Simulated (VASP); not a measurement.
VASP runs on FeO (space group Fm-3m) share one base input (PBE GGA, plane waves, VASP's PBE PAW potentials (set 64)) and change the settings named in each case.

**INCAR**
```
ALGO = Normal   # blocked Davidson
ENCUT = 400   # plane-wave cut-off (eV)
GGA = PE   # PBE
ISIF = 2
EDIFF = 1E-6   # SCF stop (eV)
LORBIT = 11   # lm-projected
NELM = 100
SYSTEM = FeO
LMAXMIX = 4
PREC = Accurate
MAGMOM = 4.0 -4.0 2*0.0
ISPIN = 2   # spin-polarised
SIGMA = 0.02   # width (eV)
LCHARG = .False.
LWAVE = .False.
LASPH = .True.   # aspherical one-centre terms
LREAL = .False.
ISMEAR = -1   # Fermi-Dirac
```

File POSCAR:
```
FeO
1
    4.3300000000     2.1650000000     2.1650000000
    2.1650000000     4.3300000000     2.1650000000
    2.1650000000     2.1650000000     4.3300000000
Fe O
2 2
Direct
  0.0000000000   0.0000000000   0.0000000000
  0.5000000000   0.5000000000   0.5000000000
  0.2500000000   0.2500000000   0.2500000000
  0.7500000000   0.7500000000   0.7500000000
```

### KPOINTS
```
kpoints
0
Gamma
5 5 5
```

POTCAR, in this order: Fe O (PBE.64 set). Program: vasp_std.

```csv
change,E(σ→0) (eV/atom),pressure (GPa),−TS (eV)
base run,-7.4499,-9.18,-0.0070
GGA = PS,-7.8924,[?],-0.0105
KPOINTS 2×2×2 Γ-centred mesh,-7.4063,-11.74,-0.0095
"LDAU = .TRUE., LDAUJ = 0 0, LDAUL = 2 -1, LDAUTYPE = 2, LDAUU = 3.0 0",-6.7109,[?],-0.0057
```

Question: Some entries are withheld; supply them.

Answer: 
- GGA = PS, pressure (GPa): -17.67
- LDAU = .TRUE., LDAUJ = 0 0, LDAUL = 2 -1, LDAUTYPE = 2, LDAUU = 3.0 0, pressure (GPa): -5.75

Energies of different potentials or functionals have different zeros.  At 400 eV the pressure can carry a Pulay error.

Left out are runs that ran out of time, are held back, or changed the cell or the kind of run, fixed moments of cells without a moment, rows past the twelfth, gaps on odd meshes, pressures of charged cells and columns that move by less than the noise.

The structure is a typed FeO crystal (Fm-3m). The cell was not relaxed at this level. The spin order is the one that the start imposed; others were not tried in this run. The −TS terms show partly filled levels in every run, also with U: these are metallic states in the undistorted cell, whereas real FeO is an insulator. With U, another filling of the Fe d levels may lie lower and open a gap; none was tried. The size of −TS also depends on the k-mesh.
